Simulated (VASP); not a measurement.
These are RPBE GGA, VASP's PBE PAW potentials (set 64) (plane waves; VASP) values and carry that method's errors.

Input for VASP

**POSCAR**
```
Ni
1
    0.0000000000     1.7554010000     1.7979990000
    1.7951370000     0.0000000000     1.7979990000
    1.7951370000     1.7554010000     0.0000000000
Ni
1
Direct
  0.0000000000   0.0000000000   0.0000000000
```

File KPOINTS:
```
Automatic mesh
0
gamma
  16 16 16
0 0 0
```

INCAR:
```
SYSTEM=Ni
PREC=Accurate; ENCUT=400; LREAL=.FALSE.
LASPH=.TRUE.
EDIFF=1E-6; NELM=100; ALGO=Normal
LMAXMIX=4
ISMEAR=1; SIGMA=0.1
GGA=RP
ISPIN=2; MAGMOM=0.8
ISIF=2
LWAVE=.FALSE.; LCHARG=.FALSE.; LORBIT=10
```

POTCAR, in this order: Ni (PBE.64 set). Program: vasp_std.

The resulting files:

### OUTCAR
```
 ion  position               nearest neighbor table
   1  0.000  0.000  0.000-
  LATTYP: Found a face centered orthorhombic cell.
 ALAT       =     3.5108020000
 B/A-ratio  =     1.0226364232
 C/A-ratio  =     1.0242668199
 Subroutine PRICEL returns:
 Original cell was already a primitive cell.
 Subroutine GETGRP returns: Found  8 space group operations
The static configuration has the point symmetry D_2h.
The dynamic configuration has the point symmetry D_2h.
The overall configuration has the point symmetry D_2h.
 Subroutine INISYM returns: Found  8 space group operations
 Subroutine IBZKPT returns following result:
 Found    621 irreducible k-points:

 Following reciprocal coordinates:
            Coordinates               Weight
  0.000000  0.000000  0.000000      1.000000
  0.062500  0.000000  0.000000      8.000000
  0.125000  0.000000  0.000000      8.000000
  0.187500  0.000000  0.000000      8.000000
  0.250000  0.000000  0.000000      8.000000
  0.312500  0.000000  0.000000      8.000000
  0.375000  0.000000  0.000000      8.000000
  0.437500  0.000000  0.000000      8.000000
  0.500000  0.000000  0.000000      4.000000
  0.062500  0.062500  0.000000      2.000000
  0.125000  0.062500  0.000000      8.000000
  0.187500  0.062500  0.000000      8.000000
  0.250000  0.062500  0.000000      8.000000
  0.312500  0.062500  0.000000      8.000000
  0.375000  0.062500  0.000000      8.000000
  0.437500  0.062500  0.000000      8.000000
  0.500000  0.062500  0.000000      8.000000
 -0.437500  0.062500  0.000000      8.000000
 -0.375000  0.062500  0.000000      8.000000
 -0.312500  0.062500  0.000000      8.000000
 -0.250000  0.062500  0.000000      8.000000
 -0.187500  0.062500  0.000000      8.000000
...
```

OSZICAR:
```
       N       E                     dE             d eps       ncg     rms          rms(c)
DAV:   1     0.191774822710E+02    0.19177E+02   -0.40930E+03 23220   0.116E+03
DAV:   2    -0.554924948975E+01   -0.24727E+02   -0.23792E+02 22525   0.150E+02
DAV:   3    -0.586705558330E+01   -0.31781E+00   -0.31713E+00 25243   0.221E+01
DAV:   4    -0.586995106410E+01   -0.28955E-02   -0.28952E-02 24941   0.187E+00
DAV:   5    -0.587002795506E+01   -0.76891E-04   -0.76890E-04 25272   0.256E-01    0.927E+00
DAV:   6    -0.529490768846E+01    0.57512E+00   -0.16075E+01 23548   0.645E+01    0.628E+00
DAV:   7    -0.496586764390E+01    0.32904E+00   -0.29032E+00 23583   0.254E+01    0.185E+00
DAV:   8    -0.495319743042E+01    0.12670E-01   -0.16730E-02 32044   0.155E+00    0.968E-01
DAV:   9    -0.495099410430E+01    0.22033E-02   -0.19262E-03 32465   0.463E-01    0.240E-01
DAV:  10    -0.495054088689E+01    0.45322E-03   -0.77013E-04 29978   0.276E-01    0.386E-02
DAV:  11    -0.495054812898E+01   -0.72421E-05   -0.35794E-05 28428   0.798E-02    0.232E-02
DAV:  12    -0.495054806171E+01    0.67274E-07   -0.11820E-06 14930   0.162E-02
   1 F= -.49505481E+01 E0= -.49507048E+01  d E =0.470120E-03  mag=     0.6117
```

### OUTCAR
```
------------------------ aborting loop because EDIFF is reached ----------------------------------------
  FORCE on cell =-STRESS in cart. coord.  units (eV):
  Direction    XX          YY          ZZ          XY          YZ          ZX
  --------------------------------------------------------------------------------------
  Total       -0.2308007     -0.0830937     -0.2447537     -0.0000000      0.0000000      0.0000000
  in kB      -32.6328051    -11.7485720    -34.6056025     -0.0000000      0.0000000      0.0000000
  external PRESSURE =     -26.3289932 kB  Pullay stress =       0.0000000 kB
  volume of cell :       11.33
      direct lattice vectors                 reciprocal lattice vectors
     0.000000000  1.755401000  1.797999000    -0.278530274  0.284835203  0.278086918
     1.795137000  0.000000000  1.797999000     0.278530274 -0.284835203  0.278086918
     1.795137000  1.755401000  0.000000000     0.278530274  0.284835203 -0.278086918
 POSITION                                       TOTAL-FORCE (eV/Angst)
 -----------------------------------------------------------------------------------
      0.00000      0.00000      0.00000         0.000000     -0.000000      0.000000
 -----------------------------------------------------------------------------------
    total drift:                                0.000000      0.000000      0.000000
  FREE ENERGIE OF THE ION-ELECTRON SYSTEM (eV)
  ---------------------------------------------------
  free  energy   TOTEN  =        -4.9505480617 eV

  energy  without entropy=       -4.9510181817  energy(sigma->0) =       -4.95070477

 total charge

# of ion       s       p       d       tot
------------------------------------------
    1        0.478   0.462   8.291   9.231

 magnetization (x)

# of ion       s       p       d       tot
------------------------------------------
    1       -0.008  -0.027   0.664   0.629
```
(Selected blocks of OUTCAR.)

The crystal is ferromagnetic fcc Ni, with its lattice strained on purpose to face-centred orthorhombic (Fmmm). The cell was not relaxed at this level. The run is one of a series of settings (GGA = RP against the base run), some of them coarse on purpose.
